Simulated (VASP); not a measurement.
# BeTl with RPBE: from relaxation to properties, part 2 of 4

Aim: relax BeTl, then compute properties on the relaxed cell. The cell is invented: it takes the structure of a Materials Project entry for TlHg (space group 166 there), with some of its atoms replaced by other elements, volume scaled by an estimate. It may not be a known or stable phase. Left out of this account: 1 further run (elastic: elastic constants of a metal on too coarse a mesh). The atoms of the start are displaced at random from the sites of a R-3m cell.

VASP 6.6.1; RPBE; plane waves and PAW (Tl_d, Be); invented cell.

Still holding for the runs below: This run has no spin polarisation. Its electron count is odd, so without a moment it is a metal by construction.

So far. Step 2 (Full relaxation (RPBE)): It ends with a largest force of 0.001 eV/Å and a pressure of 0.05 GPa.

## 3. Second relaxation

A relaxation keeps the plane waves of the cell it began with, so it is repeated from the new cell, on a basis made for it. The mesh changes with the cell too.

INCAR

```
SYSTEM = BeTl
PREC = Accurate
ENCUT = 400
EDIFF = 1E-06
NELM = 100
ISMEAR = -1
SIGMA = 0.05
LREAL = .FALSE.
ALGO = Normal
GGA = RP
LORBIT = 11
LWAVE = .FALSE.
LCHARG = .FALSE.
IBRION = 2
NSW = 60
ISIF = 3
EDIFFG = -0.01
```

POSCAR

```
BeTl
1.0
    1.7183062800      0.9920645900      3.7958474300
   -1.7183062800      0.9920645900      3.7958474300
    0.0000000000     -1.9841291800      3.7958474300
Tl Be
1 1
Direct
    0.0000000000      0.0000000000      0.0000000000
    0.5000000000      0.5000000000      0.5000000000
```

KPOINTS

```
Automatic mesh
0
Gamma
9 9 9
0 0 0
```

The projector-augmented-wave data sets are Tl_d and Be (PBE family, release 64).

The cell reached was symmetrised within 0.01 Å before this step, which raises the operations from 1 to 12, which the run then keeps.

Launch:

```console
$ mpirun -np 1 vasp_std
```

The log of the run:

```text
[banner, memory and clock lines left out]
running    1 mpi-ranks, on    1 nodes
 distrk:  each k-point on    1 cores,    1 groups
 distr:  one band on    1 cores,    1 groups

 POSCAR found type information on POSCAR TlBe
 POSCAR found :  2 types and       2 ions
 [... a notice as in an earlier step ...]

 LDA part: xc-table for (Slater+PW92), standard interpolation
 POSCAR, INCAR and KPOINTS ok, starting setup
 FFT: planning ... GRIDC
 FFT: planning ... GRID_SOFT
 FFT: planning ... GRID
 WAVECAR not read
 entering main loop
       N       E                     dE             d eps       ncg     rms          rms(c)
DAV:   1     0.416026962858E+02    0.41603E+02   -0.64099E+03  2086   0.934E+02
DAV:   2    -0.327411537365E+01   -0.44877E+02   -0.43491E+02  2023   0.199E+02
DAV:   3    -0.387674266500E+01   -0.60263E+00   -0.59914E+00  2268   0.223E+01
DAV:   4    -0.388003682475E+01   -0.32942E-02   -0.32915E-02  2098   0.188E+00
DAV:   5    -0.388007999720E+01   -0.43172E-04   -0.43171E-04  2298   0.222E-01    0.378E+00
DAV:   6    -0.378607540399E+01    0.94005E-01   -0.20684E-01  2029   0.468E+00    0.272E+00
DAV:   7    -0.377763144453E+01    0.84440E-02   -0.48343E-02  2134   0.209E+00    0.121E+00
DAV:   8    -0.377715217290E+01    0.47927E-03   -0.34724E-03  2026   0.572E-01    0.671E-02
DAV:   9    -0.377715052743E+01    0.16455E-05   -0.11916E-04  2266   0.123E-01    0.344E-02
DAV:  10    -0.377715556184E+01   -0.50344E-05   -0.22084E-05  2132   0.437E-02    0.764E-03
DAV:  11    -0.377715534953E+01    0.21231E-06   -0.89134E-07  1416   0.920E-03
   1 F= -.37771553E+01 E0= -.37728983E+01  d E =-.377716E+01
 curvature:   0.00 expect dE= 0.000E+00 dE for cont linesearch  0.000E+00
 trial: gam= 0.00000 g(F)=  0.196E-60 g(S)=  0.564E-03 ort = 0.000E+00 (trialstep = 0.100E+01)
 search vector abs. value=  0.564E-03
 bond charge predicted
       N       E                     dE             d eps       ncg     rms          rms(c)
DAV:   1    -0.378097976546E+01   -0.38242E-02   -0.75393E-02  2077   0.276E+00    0.318E-01
DAV:   2    -0.377810540097E+01    0.28744E-02   -0.54838E-03  2020   0.808E-01    0.115E-01
DAV:   3    -0.377763895660E+01    0.46644E-03   -0.12233E-03  2070   0.368E-01    0.847E-02
DAV:   4    -0.377759077167E+01    0.48185E-04   -0.13122E-04  2131   0.112E-01    0.759E-03
DAV:   5    -0.377758891712E+01    0.18545E-05   -0.22474E-05  2143   0.506E-02    0.833E-03
DAV:   6    -0.377758850422E+01    0.41290E-06   -0.10797E-06  1153   0.109E-02
   2 F= -.37775885E+01 E0= -.37733343E+01  d E =-.433155E-03
[...]
3 F= -.37777008E+01 E0= -.37734387E+01  d E =-.545464E-03
[...]
4 F= -.37777084E+01 E0= -.37734433E+01  d E =-.553018E-03
[...]
5 F= -.37777083E+01 E0= -.37734363E+01  d E =-.552967E-03
[...]
6 F= -.37777109E+01 E0= -.37734431E+01  d E =-.555507E-03
 curvature:  -0.44 expect dE=-0.855E-04 dE for cont linesearch -0.450E-06
 trial: gam= 0.38597 g(F)=  0.678E-61 g(S)=  0.194E-03 ort =-0.240E-04 (trialstep = 0.117E+01)
 search vector abs. value=  0.259E-03
 bond charge predicted
       N       E                     dE             d eps       ncg     rms          rms(c)
DAV:   1    -0.377910582961E+01   -0.13950E-02   -0.40353E-02  2095   0.190E+00    0.178E-01
DAV:   2    -0.377813555185E+01    0.97028E-03   -0.12886E-03  2056   0.401E-01    0.838E-02
DAV:   3    -0.377786132418E+01    0.27423E-03   -0.54431E-04  2089   0.248E-01    0.445E-02
DAV:   4    -0.377785359293E+01    0.77313E-05   -0.46990E-05  2112   0.676E-02    0.646E-03
DAV:   5    -0.377785366660E+01   -0.73665E-07   -0.65293E-06  2065   0.279E-02
   7 F= -.37778537E+01 E0= -.37735827E+01  d E =-.142810E-03
 trial-energy change:   -0.000143  1 .order   -0.000130   -0.000216   -0.000044
 step:   1.3686(harm=  1.4703)  dis= 0.00000  next Energy=    -3.777857 (dE=-0.147E-03)
 reached required accuracy - stopping structural energy minimisation
```

It took 41 s on 1 MPI rank of Intel Xeon 6975P-C (Granite Rapids), shared host; peak memory 0.18 GiB.

OUTCAR, selected parts (step 3):

```text
  LATTYP: Found a trigonal (rhomboedric) cell.
 ALAT       =     4.2831327711
 COS(alpha) =     0.6781095618

 Subroutine GETGRP returns: Found 12 space group operations
 (whereof 12 operations were pure point group operations)

The static configuration has the point symmetry D_3d.

 Found     85 irreducible k-points:

   k-points           NKPTS =     85   k-points in BZ     NKDIM =     85   number of bands    NBANDS=     11

   dimension x,y,z NGX =    28 NGY =   28 NGZ =   28
   dimension x,y,z NGXF=    56 NGYF=   56 NGZF=   56

   ENCUT  =  400.0 eV  29.40 Ry    5.42 a.u.   6.98  6.98  6.98*2*pi/ulx,y,z

   NELECT =      15.0000    total number of electrons

 E-fermi :   6.2387

 k-point     1 :       0.0000    0.0000    0.0000
  band No.  band energies     occupation
    ...
      3      -5.3764      2.00000
      4      -5.1208      2.00000
      5      -5.1208      2.00000
      6      -3.9037      2.00000
      7       5.7619      1.99986
      8       9.1533      0.00000
      9      11.1479      0.00000
     10      11.1479      0.00000
     11      16.0018      0.00000

 k-point     2 :       0.1111    0.0000    0.0000
  band No.  band energies     occupation
    ...
      3      -5.3238      2.00000
      4      -5.1622      2.00000
      5      -5.1337      2.00000
      6      -3.6743      2.00000
      7       5.8760      1.99859
      8       9.3645      0.00000
      9      10.2415      0.00000
     10      11.0460      0.00000
     11      14.9865      0.00000

  Total       -0.0087557     -0.0087557      0.0083276      0.0000000     -0.0000000      0.0000000
  in kB       -0.3594375     -0.3594375      0.3418637      0.0000000     -0.0000000      0.0000000
  external PRESSURE =      -0.1256705 kB  Pullay stress =       0.0000000 kB

  energy-cutoff  :      400.00
  volume of cell :       39.03
      direct lattice vectors                 reciprocal lattice vectors
     1.715579194  0.990490106  3.827933699     0.291446761  0.168266867  0.087079182
    -1.715579194  0.990490106  3.827933699    -0.291446761  0.168266867  0.087079182
    -0.000000000 -1.980980213  3.827933699     0.000000000 -0.336533733  0.087079182

 POSITION                                       TOTAL-FORCE (eV/Angst)
 -----------------------------------------------------------------------------------
     -0.00000     -1.98098      3.82793         0.000000      0.000000     -0.000000
     -0.00000      0.00000      5.74190        -0.000000      0.000000      0.000000
 -----------------------------------------------------------------------------------
    total drift:                                0.000000     -0.000000      0.000000

  FREE ENERGIE OF THE ION-ELECTRON SYSTEM (eV)
  ---------------------------------------------------
  free  energy   TOTEN  =        -3.7778536666 eV

  energy  without entropy=       -3.7693117031  energy(sigma->0) =       -3.77358268

 total charge
# of ion       s       p       d       tot
------------------------------------------
    1        1.089   0.597   9.620  11.306
    2        0.400   0.371   0.000   0.771
--------------------------------------------------
tot          1.489   0.968   9.620  12.077

[... 1 part as in an earlier step ...]

[... 7 further parts left out ...]
```

CONTCAR:

```
BeTl
   1.00000000000000
     1.7155791944902046    0.9904901064625735    3.8279336987858654
    -1.7155791944902046    0.9904901064625735    3.8279336987858654
    -0.0000000000000000   -1.9809802129251470    3.8279336987858654
  Tl              Be
     1     1
Direct
     0.0000000000000000    0.0000000000000000    1.0000000000000000
     0.5000000000000000    0.5000000000000000    0.5000000000000000
```

The k-mesh is coarse for a metal. The run keeps the 12 symmetry operations of its start, so it cannot find a distortion of lower symmetry.

Relaxation path:

| step | energy less that of the first step (eV) | largest force (eV/Å) | pressure (GPa) | volume (Å³) |
| --- | --- | --- | --- | --- |
| 1 | 0.0000 | 0.0000 | 0.22 | 38.82 |
| 2 | -0.0004 | 0.0000 | 0.03 | 38.97 |
| 3 | -0.0005 | 0.0000 | -0.12 | 39.07 |
| 4 | -0.0006 | 0.0000 | -0.13 | 39.09 |
| 5 | -0.0006 | 0.0000 | -0.19 | 39.13 |
| 6 | -0.0006 | 0.0000 | -0.18 | 39.10 |
| 7 | -0.0007 | 0.0000 | -0.01 | 39.03 |

| conventional cell, symmetrised | before | after | change |
| --- | --- | --- | --- |
| a (Å) | 3.437 | 3.431 | -0.2 % |
| b (Å) | 3.437 | 3.431 | -0.2 % |
| c (Å) | 11.388 | 11.484 | +0.8 % |
| volume (Å³/atom) | 19.41 | 19.51 | +0.5 % |

Final coordinates:

```xyz
2
Lattice="1.7156 0.9905 3.8279 -1.7156 0.9905 3.8279 0.0000 -1.9810 3.8279" Properties=species:S:1:pos:R:3 pbc="T T T"
Tl    0.0000    0.0000    0.0000
Be    0.0000    0.0000    5.7419
```

Numbers from this step:

- irreducible k-points: 85
- symmetry operations: 12
- free energy (TOTEN): -3.778 eV
- Fermi energy: 6.239 eV
- pressure: -0.01257 GPa
- SCF cycles over all ionic steps: 41

It ends with forces that vanish by symmetry and a pressure of -0.01 GPa.

## 4. Density, ELF and potential (RPBE)

The relaxed cell gets a fresh self-consistent run, on a basis set for its own volume, to fix the density and to check the remaining stress.

INCAR: that of step 3 with these lines changed.

```diff
@@ -12,6 +12,5 @@
 LWAVE = .FALSE.
-LCHARG = .FALSE.
-IBRION = 2
-NSW = 60
-ISIF = 3
-EDIFFG = -0.01
+LCHARG = .TRUE.
+ISIF = 2
+LELF = .TRUE.
+LVHAR = .TRUE.
```

POSCAR

```
BeTl
1.0
    1.7155791945      0.9904901065      3.8279336988
   -1.7155791945      0.9904901065      3.8279336988
    0.0000000000     -1.9809802129      3.8279336988
Tl Be
1 1
Direct
    0.0000000000      0.0000000000      0.0000000000
    0.5000000000      0.5000000000      0.5000000000
```

KPOINTS is that of step 3.

Launch:

```console
$ mpirun -np 1 vasp_std
```

The log of the run:

```text
[... set-up lines as in an earlier step ...]
 entering main loop
       N       E                     dE             d eps       ncg     rms          rms(c)
DAV:   1     0.408633753093E+02    0.40863E+02   -0.65567E+03  2070   0.941E+02
DAV:   2    -0.328116466321E+01   -0.44145E+02   -0.42925E+02  2056   0.197E+02
DAV:   3    -0.387341536406E+01   -0.59225E+00   -0.57693E+00  2232   0.218E+01
DAV:   4    -0.387656330262E+01   -0.31479E-02   -0.31467E-02  2131   0.184E+00
DAV:   5    -0.387660508560E+01   -0.41783E-04   -0.41781E-04  2255   0.214E-01    0.375E+00
DAV:   6    -0.378638129147E+01    0.90224E-01   -0.20062E-01  2056   0.460E+00    0.270E+00
DAV:   7    -0.377840708701E+01    0.79742E-02   -0.45836E-02  2140   0.206E+00    0.119E+00
DAV:   8    -0.377798989756E+01    0.41719E-03   -0.33500E-03  2023   0.564E-01    0.680E-02
DAV:   9    -0.377799057884E+01   -0.68128E-06   -0.10592E-04  2268   0.115E-01    0.378E-02
DAV:  10    -0.377799570097E+01   -0.51221E-05   -0.19359E-05  2114   0.415E-02    0.699E-03
DAV:  11    -0.377799556477E+01    0.13620E-06   -0.79392E-07  1333   0.890E-03
   1 F= -.37779956E+01 E0= -.37737249E+01  d E =-.854140E-02
```

Run time: 12 s. Hardware: 1 MPI rank; peak memory 0.17 GiB.

OUTCAR, selected parts (step 4):

```text
  LATTYP: Found a trigonal (rhomboedric) cell.
 ALAT       =     4.3101460562
 COS(alpha) =     0.6831398943

The static configuration has the point symmetry D_3d.

 Found     85 irreducible k-points:

   ENCUT  =  400.0 eV  29.40 Ry    5.42 a.u.   7.03  7.03  7.03*2*pi/ulx,y,z

   NELECT =      15.0000    total number of electrons

 E-fermi :   6.2387

 k-point     1 :       0.0000    0.0000    0.0000
  band No.  band energies     occupation
    ...
      3      -5.3754      2.00000
      4      -5.1194      2.00000
      5      -5.1194      2.00000
      6      -3.9036      2.00000
      7       5.7619      1.99986
      8       9.1535      0.00000
      9      11.1479      0.00000
     10      11.1479      0.00000
     11      16.0016      0.00000

 k-point     2 :       0.1111   -0.0000    0.0000
  band No.  band energies     occupation
    ...
      3      -5.3228      2.00000
      4      -5.1608      2.00000
      5      -5.1323      2.00000
      6      -3.6742      2.00000
      7       5.8760      1.99859
      8       9.3647      0.00000
      9      10.2415      0.00000
     10      11.0459      0.00000
     11      14.9864      0.00000

  Total       -0.0279298     -0.0279298     -0.0010005      0.0000000     -0.0000000      0.0000000
  in kB       -1.1465747     -1.1465747     -0.0410722      0.0000000     -0.0000000      0.0000000
  external PRESSURE =      -0.7780739 kB  Pullay stress =       0.0000000 kB

  energy-cutoff  :      400.00
  volume of cell :       39.03
      direct lattice vectors                 reciprocal lattice vectors
     1.715579195  0.990490107  3.827933699     0.291446761  0.168266867  0.087079181
    -1.715579195  0.990490107  3.827933699    -0.291446761  0.168266867  0.087079181
     0.000000000 -1.980980213  3.827933699     0.000000000 -0.336533733  0.087079182

 POSITION                                       TOTAL-FORCE (eV/Angst)
 -----------------------------------------------------------------------------------
      0.00000      0.00000      0.00000         0.000000      0.000000     -0.000000
      0.00000      0.00000      5.74190         0.000000      0.000000      0.000000
 -----------------------------------------------------------------------------------
    total drift:                                0.000000      0.000000     -0.000000

  FREE ENERGIE OF THE ION-ELECTRON SYSTEM (eV)
  ---------------------------------------------------
  free  energy   TOTEN  =        -3.7779955648 eV

  energy  without entropy=       -3.7694541680  energy(sigma->0) =       -3.77372487

[... 5 parts as in an earlier step ...]

[... 6 further parts left out ...]
```

Numbers from this step:

```
SCF cycles : 11
pressure   : -0.07781 GPa
```

Valence electrons inside each PAW sphere by angular momentum. Sphere charges, by row:

| atom | s (e) | p (e) | d (e) | tot (e) |
| --- | --- | --- | --- | --- |
| Tl1 | 1.089 | 0.597 | 9.62 | 11.31 |
| Be2 | 0.4 | 0.371 | 0 | 0.771 |

Electrostatic potential energy in the ac plane at fractional y = 0.000, with atoms of Tl within 0.2 Å of it. With pseudopotentials it is smooth inside the atoms' cores, unlike the true potential.

Ten even steps from '_' (-79 eV) to '@' (3 eV), each cell a mean:
```
____..++%%@@@@@@@@@@@@%%==..
..__..--##@@@@@@@@@@@@@@##==
++----==**@@@@@@@@@@@@@@@@%%
@@%%****##@@@@@@@@@@@@@@@@@@
@@@@@@@@@@@@@@@@@@@@@@@@@@@@
@@@@@@@@@@@@@@@@@@@@@@@@@@@@
@@@@@@@@@@@@@@@@@@@@@@@@@@@@
@@@@@@@@@@@@@@@@@@@@@@@@@@@@
@@@@@@@@@@@@@@@@@@@@%%##%%@@
%%@@@@@@@@@@@@@@@@%%**==++**
==##@@@@@@@@@@@@@@%%++::..::
__--##@@@@@@@@@@@@@@**--____
____==##@@@@@@@@@@@@%%++..__
```
Columns run along a (4.3 Å; values clipped at the 3rd and 97th percentile), rows up along c (4.3 Å). Atoms in or near the plane, at fractional coordinates: Tl at (0.00, 0.00).

ELF in the ac plane at fractional y = 0.000, with atoms of Tl within 0.2 Å of it. It is the smooth field of the valence electrons, not physical close to the nuclei.

Ten even steps from '0' (0.04) to '9' (0.43), each cell a mean:
```
00288765677972
31279765567898
97689766556788
89999755555677
77777544455566
66665433345555
55555433355666
66555444456777
77655545579988
87765556689889
79876556789523
16987656779500
51797765678820
```
Columns run along a (4.3 Å), rows up along c (4.3 Å). Atoms in or near the plane, at fractional coordinates: Tl at (0.00, 0.00).

Valence density in the ac plane at fractional y = 0.000, with atoms of Tl within 0.2 Å of it. It is the smooth field of the valence electrons, not physical close to the nuclei.

Ten even steps from '0' (0.1 e/Å³) to '9' (6.8 e/Å³), each cell a mean:
```
98520000000025
56521000000002
13321000000000
00110000000000
00000000000000
00000000000000
00000000000000
00000000000000
00000000000000
00000000001221
21000000001354
63100000001368
96200000000259
```
Columns run along a (4.3 Å), rows up along c (4.3 Å). Atoms in or near the plane, at fractional coordinates: Tl at (0.00, 0.00).

In this run the pressure is -0.08 GPa, small enough to go on.

(Part 2 of 4 ends here.)

[Lines on the potential files, build, host, timing and source positions are cut from VASP's logs without a mark.]

[Logs are printed without paths, hosts, clocks, repeated set-up lines and the standing remarks that a program may print on its own settings, such as how far it seeks lower states.]

[Hosts, paths, dates, database ids (printed as entryN), source tags and the programs' standing remarks are cut or masked in the printed files.]

[A measured line is paired with the nearest computed mode of its activity, which favours agreement.]

[In band tables of VASP the shares of atoms and orbitals are scaled to a sum of 1 inside the atoms' spheres.]
